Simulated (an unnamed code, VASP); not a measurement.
# GdCl2 (2H-GdCl2 monolayer): VASP beside the unnamed code, part 2 of 2

Wanted: the spread between two codes on one cell, functional and k mesh. The structure shown is the start of the unnamed-code relaxation below; VASP solves that cell, so the two are compared at the walk's first step.

VASP 6.6.1 and the unnamed code.

So far: The starting structure; the unnamed code: relaxation, r2SCAN with D4.

**3. VASP: single point, r2SCAN with D4, start cell**

Level of this step: r2SCAN with D4, spin-polarised from a ferromagnetic start; plane waves and PAW (Cl, Gd) (VASP).

The same cell, functional, mesh and smearing now go to VASP, with its own data sets.

Lines of VASP's logs that name or quote its potential files are left out.

The input, INCAR:

```
SYSTEM = GdCl2
PREC = Accurate
ENCUT = 800
EDIFF = 1E-06
NELM = 200
ISMEAR = -1
SIGMA = 0.05
LREAL = .FALSE.
ALGO = Normal
METAGGA = R2SCAN
IVDW = 13
VDW_S6 = 1
VDW_S8 = 0.6018749
VDW_A1 = 0.51559235
VDW_A2 = 5.77342911
LASPH = .TRUE.
NBANDS = 28
ISPIN = 2
MAGMOM = 0.01 0.01 7.3
LMAXMIX = 6
AMIX = 0.2
BMIX = 1E-04
AMIX_MAG = 0.8
BMIX_MAG = 1E-04
LORBIT = 11
LWAVE = .FALSE.
LCHARG = .FALSE.
ISIF = 2
LDIPOL = .TRUE.
IDIPOL = 3
DIPOL = 0.5 0.5 0.5
LVHAR = .TRUE.
GGA_COMPAT = .FALSE.
NELMDL = -8
LMIXTAU = .TRUE.
KPAR = 2
```

The input, POSCAR:

```
GdCl2
1.0
    3.8184960000      0.0000000000      0.0000000000
   -1.9092480000      3.3069150000      0.0000000000
    0.0000000000      0.0000000000     38.5742810000
Cl Gd
2 1
Direct
    0.3333333333      0.6666666667      0.4510777661
    0.3333333333      0.6666666667      0.5489222599
    0.0000000000      0.0000000000      0.5000000130
```

The input, KPOINTS:

```
Automatic mesh
0
Gamma
12 12 1
0 0 0
```

Potentials, in the order of the species: Cl and Gd (PBE family, release 64).

The run is started by

```console
$ mpirun -np 2 vasp_std
```

Numbers of over 12 decimals in the logs are rounded to 6 here.

The program printed:

```text
[banner, memory and clock lines left out]
running    2 mpi-ranks, on    1 nodes
 distrk:  each k-point on    1 cores,    2 groups
 distr:  one band on    1 cores,    1 groups

 POSCAR found type information on POSCAR ClGd
 POSCAR found :  2 types and       3 ions
|                                                                             |
|               ----> ADVICE to this user running VASP <----                  |
|                                                                             |
|     You enforced a specific xc type in the INCAR file but a different       |
|     [... a line on the potential file left out ...]
|     I HOPE YOU KNOW WHAT YOU ARE DOING!                                     |
|                                                                             |

 LDA part: xc-table for (None), standard interpolation
 POSCAR, INCAR and KPOINTS ok, starting setup
 FFT: planning ... GRIDC
 FFT: planning ... GRID_SOFT
 FFT: planning ... GRID
 WAVECAR not read
 entering main loop
       N       E                     dE             d eps       ncg     rms          rms(c)
DAV:   1     0.352063104907E+03    0.35206E+03   -0.12101E+04  2820   0.264E+03
DAV:   2     0.526978762673E+02   -0.29937E+03   -0.26284E+03  3584   0.654E+02
DAV:   3    -0.543653503132E+02   -0.10706E+03   -0.10558E+03  3632   0.206E+02
DAV:   4    -0.643556392426E+02   -0.99903E+01   -0.99268E+01  4152   0.658E+01
DAV:   5    -0.662185536557E+02   -0.18629E+01   -0.18564E+01  3888   0.196E+01
DAV:   6    -0.665519499939E+02   -0.33340E+00   -0.33311E+00  3944   0.847E+00
DAV:   7    -0.665996849357E+02   -0.47735E-01   -0.47726E-01  3424   0.295E+00
DAV:   8    -0.666014542602E+02   -0.17693E-02   -0.17692E-02  3712   0.710E-01    0.788E+01
DAV:   9    -0.591454616414E+02    0.74560E+01   -0.13658E+01  2868   0.964E+01    0.421E+01
DAV:  10    -0.597887642990E+02   -0.64330E+00   -0.12090E+00  3904   0.296E+01    0.315E+01
DAV:  11    -0.599797317577E+02   -0.19097E+00   -0.38639E-01  3500   0.148E+01    0.322E+01
DAV:  12    -0.599641857135E+02    0.15546E-01   -0.15980E-01  3852   0.363E+00    0.185E+01
DAV:  13    -0.600034848574E+02   -0.39299E-01   -0.14049E-01  3216   0.664E+00    0.131E+01
DAV:  14    -0.599990586832E+02    0.44262E-02   -0.22074E-02  3944   0.101E+00    0.873E+00
DAV:  16    -0.599975771725E+02    0.26269E-02   -0.43926E-03  3076   0.796E-01    0.635E+00
DAV:  17    -0.599967379728E+02    0.83920E-03   -0.44940E-03  3540   0.650E-01    0.101E+00
DAV:  18    -0.599969133585E+02   -0.17539E-03   -0.66405E-04  3488   0.404E-01    0.420E-01
DAV:  19    -0.599969066435E+02    0.67151E-05   -0.61616E-05  3596   0.468E-02    0.399E-01
DAV:  20    -0.599969015436E+02    0.50999E-05   -0.91662E-06  2964   0.265E-02    0.374E-01
DAV:  21    -0.599968947365E+02    0.68071E-05   -0.18432E-05  2944   0.419E-02    0.229E-01
DAV:  22    -0.599968961085E+02   -0.13720E-05   -0.26086E-05  3056   0.499E-02    0.193E-02
DAV:  23    -0.599968957836E+02    0.32485E-06   -0.43400E-06  2856   0.147E-02
   1 F= -.60158654E+02 E0= -.60158623E+02  d E =-.627070E-04  mag=     7.9999
```

From OUTCAR (step 3):

```text
ion  position               nearest neighbor table
   1  0.333  0.667  0.451-   3 2.90   3 2.90   3 2.90
   2  0.333  0.667  0.549-   3 2.90   3 2.90   3 2.90
   3  0.000  0.000  0.500-   1 2.90   2 2.90   1 2.90   2 2.90   1 2.90   2 2.90

  LATTYP: Found a hexagonal cell.
 ALAT       =     3.8184960000
 C/A-ratio  =    10.1019566342

 Subroutine GETGRP returns: Found 12 space group operations
 (whereof 12 operations were pure point group operations)

The static configuration has the point symmetry D_3h.

 Found     19 irreducible k-points:

   k-points           NKPTS =     19   k-points in BZ     NKDIM =     19   number of bands    NBANDS=     28

   dimension x,y,z NGX =    36 NGY =   36 NGZ =  360
   dimension x,y,z NGXF=    72 NGYF=   72 NGZF=  720

   ENCUT  =  800.0 eV  58.80 Ry    7.67 a.u.   8.81  8.81 88.96*2*pi/ulx,y,z

   NELECT =      32.0000    total number of electrons

 k-points in reciprocal lattice and weights: Automatic mesh
   0.00000000  0.00000000  0.00000000       0.007
   0.08333333  0.00000000  0.00000000       0.042
   0.16666667 -0.00000000  0.00000000       0.042
   0.25000000  0.00000000  0.00000000       0.042
   0.33333333  0.00000000  0.00000000       0.042
   0.41666667 -0.00000000  0.00000000       0.042
   0.50000000  0.00000000  0.00000000       0.021
   0.08333333  0.08333333  0.00000000       0.042
   0.16666667  0.08333333  0.00000000       0.083
[...]
0.33333333  0.25000000  0.00000000       0.083
   0.33333333  0.33333333  0.00000000       0.014

 dipolmoment           0.000000      0.000000     -0.000015 electrons x Angstroem

 average (electrostatic) potential at core
       1-103.4689       2-103.4691       3 -57.4631

 E-fermi :  -3.4365

 spin component 1
 k-point     1 :       0.0000    0.0000    0.0000
  band No.  band energies     occupation
    ...
     16      -7.7584      1.00000
     17      -7.7584      1.00000
     18      -7.5404      1.00000
     19      -7.5404      1.00000
     20      -3.9909      0.99998
     21      -2.1360      0.00000
     22      -2.1360      0.00000
     23      -1.5629      0.00000
     24      -0.6674      0.00000
     25      -0.6674      0.00000
    ...

 k-point     2 :       0.0833    0.0000    0.0000
  band No.  band energies     occupation
    ...
     16      -7.9152      1.00000
     17      -7.7520      1.00000
     18      -7.6163      1.00000
     19      -7.5863      1.00000
     20      -4.0048      0.99999
     21      -2.1356      0.00000
     22      -2.0387      0.00000
     23      -1.3349      0.00000
     24      -0.7671      0.00000
     25      -0.6065      0.00000
    ...

 k-point     3 :       0.1667   -0.0000    0.0000
  band No.  band energies     occupation
    ...
     16      -8.1243      1.00000
     17      -7.7786      1.00000
     18      -7.7382      1.00000
     19      -7.7074      1.00000
     20      -4.0835      1.00000
     21      -2.0459      0.00000
     22      -1.7454      0.00000
     23      -0.8833      0.00000
     24      -0.7569      0.00000
     25      -0.4510      0.00000
    ...

 k-point     4 :       0.2500    0.0000    0.0000
  band No.  band energies     occupation
    ...
     16      -8.3974      1.00000
     17      -7.8985      1.00000
     18      -7.8646      1.00000
     19      -7.7274      1.00000
     20      -4.2222      1.00000
     21      -1.7473      0.00000
     22      -1.2645      0.00000
     23      -0.8943      0.00000
     24      -0.2638      0.00000
     25      -0.0823      0.00000
    ...

 k-point     5 :       0.3333    0.0000    0.0000
  band No.  band energies     occupation
    ...
     16      -8.7080      1.00000
     17      -8.0138      1.00000
     18      -7.9644      1.00000
     19      -7.7247      1.00000
     20      -4.3338      1.00000
     21      -1.2367      0.00000
     22      -0.8433      0.00000
     23      -0.6489      0.00000
     24      -0.1050      0.00000
     25       0.4469      0.00000
    ...

 k-point     6 :       0.4167   -0.0000    0.0000
  band No.  band energies     occupation
    ...
     16      -8.7753      1.00000
     17      -8.1189      1.00000
     18      -7.9990      1.00000
     19      -7.7271      1.00000
     20      -4.3754      1.00000
     21      -0.7943      0.00000
     22      -0.6547      0.00000
     23      -0.0523      0.00000
     24      -0.0060      0.00000
     25       0.8474      0.00000
    ...

  DFT-D4 for vdW energy calculation

  Edisp (eV):   -0.16176

  Total      -2.17646    -2.17646    -3.83058     0.00000     0.00000     0.00000
  in kB      -7.15893    -7.15893   -12.59976     0.00000     0.00000     0.00000
  external pressure =       -8.97 kB  Pullay stress =        0.00 kB

  energy-cutoff  :      800.00
  volume of cell :      487.09
      direct lattice vectors                 reciprocal lattice vectors
     3.818496000  0.000000000  0.000000000     0.261883213  0.151198322  0.000000000
    -1.909248000  3.306915000  0.000000000     0.000000000  0.302396645  0.000000000
     0.000000000  0.000000000 38.574281000     0.000000000  0.000000000  0.025924009

 POSITION                                       TOTAL-FORCE (eV/Angst)
 -----------------------------------------------------------------------------------
     -0.00000      2.20461     17.40000         0.000000     -0.000000      1.010593
     -0.00000      2.20461     21.17428         0.000000     -0.000000     -1.010593
      0.00000      0.00000     19.28714        -0.000000      0.000000      0.000000
 -----------------------------------------------------------------------------------
    total drift:                                0.000000      0.000000     -0.003213

  FREE ENERGIE OF THE ION-ELECTRON SYSTEM (eV)
  ---------------------------------------------------
  free  energy   TOTEN  =       -60.1586541885 eV

  energy  without entropy=      -60.1585914814  energy(sigma->0) =      -60.15862283

 vacuum level on the upper side and lower side of the slab         1.360         1.360

 total charge
# of ion       s       p       d       f       tot
--------------------------------------------------
    1        1.605   3.547   0.000   0.000   5.152
    2        1.605   3.547   0.000   0.000   5.152
    3        2.020   5.632   0.503   6.952  15.107
--------------------------------------------------
tot          5.230  12.726   0.503   6.952  25.412

 magnetization (x)
# of ion       s       p       d       f       tot
--------------------------------------------------
    1        0.000  -0.006   0.000   0.000  -0.005
    2        0.000  -0.006   0.000   0.000  -0.005
    3       -0.003  -0.123   0.319   6.903   7.096
--------------------------------------------------
tot         -0.002  -0.134   0.319   6.903   7.085

[... 6 further parts left out ...]
```

The cell holds one magnetic atom, so no antiferromagnetic order fits into it. The gap is read on the k-mesh alone, so it is an upper bound where the band edges lie off the mesh. Without U or exact exchange, f electrons of an open shell come out too delocalised.

**4. Side by side**

Known differences besides the potentials themselves: VASP starts from the moments at which the unnamed code ended; VASP keeps PBE cores, the unnamed code makes them for the functional; the unnamed code cuts the interaction across the vacuum, VASP repeats the sheet with a dipole correction (LDIPOL); the cutoff is 500 eV in the unnamed code and 800 eV in VASP. Total energies have different zeros and are not compared.

Forces (eV/Å; atoms numbered as in POSCAR):

```
atom       unnamed x, y, z          VASP x, y, z
 Cl1   0.000, 0.000, 1.016   0.000, 0.000, 1.011
 Cl2  0.000, 0.000, -1.016  0.000, 0.000, -1.011
 Gd3   0.000, 0.000, 0.000   0.000, 0.000, 0.000
```

The forces differ by 2.6 meV/Å r.m.s., which is 0.5 % of the r.m.s. force of 0.476 eV/Å (both taken over all components). Moments aren't recorded for both runs of this pair, so they may hold unlike magnetic states. Where the cell holds vacuum, a pressure given here is an average over it and none of the material.

**5. Results**

* r.m.s. force difference (single point, r2SCAN with D4, start cell): 0.55 % of the r.m.s. force

The r.m.s. force difference is 0.55 % of the r.m.s. force (single point, r2SCAN with D4, start cell), within the 3 % picked in this series as the mark of a large difference. How closely two codes agree says nothing of how well the functional describes the real material.

[Lines on the potential files, build, host, timing and source positions are cut from VASP's logs without a mark.]

[Logs are printed without paths, hosts, clocks, repeated set-up lines and the standing remarks that a program may print on its own settings, such as how far it seeks lower states.]

[Hosts, paths, dates, database ids (printed as entryN), source tags and the programs' standing remarks are cut or masked in the printed files.]

[VASP runs that did not converge can be left out without a line of their own.]
